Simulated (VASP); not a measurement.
# WO$_{3}$ (space group P4/nmm): computed properties

Level of theory: r2SCAN meta-GGA, VASP's PBE PAW potentials (set 64) (plane waves; VASP).

- space group = P4/nmm (129)
- cell = a = 5.3269 Å, b = 5.3269 Å, c = 3.9507 Å, α = 90.00°, β = 90.00°, γ = 90.00°
- volume per atom = 14.01 Å^3/atom
- band gap (over mesh and band path) = 0.91 eV
- smallest direct gap (over mesh and band path) = 0.92 eV
- band-edge character = indirect, Z to Γ
- density = 6.87 g/cm³

Space group P4/nmm, origin choice 1 (No. 129); a = 5.3269 Å, b = 5.3269 Å, c = 3.9507 Å, α = 90.00°, β = 90.00°, γ = 90.00°

```tsv
atom	site	symmetry	x	y	z
W	2c	4mm	0.0000	0.5000	0.0652
O	2c	4mm	0.5000	0.0000	0.4900
O	4d	..2/m	0.2500	0.2500	0.0000
```

Unless said otherwise, spin-orbit coupling is left out, though it shifts the bands of the heavy elements here.

The structure comes from a computed database's WO3 entry (P4/nmm); how it stands against other phases isn't given here. It was relaxed first. Symmetry was kept, so distortions that lower it aren't found.
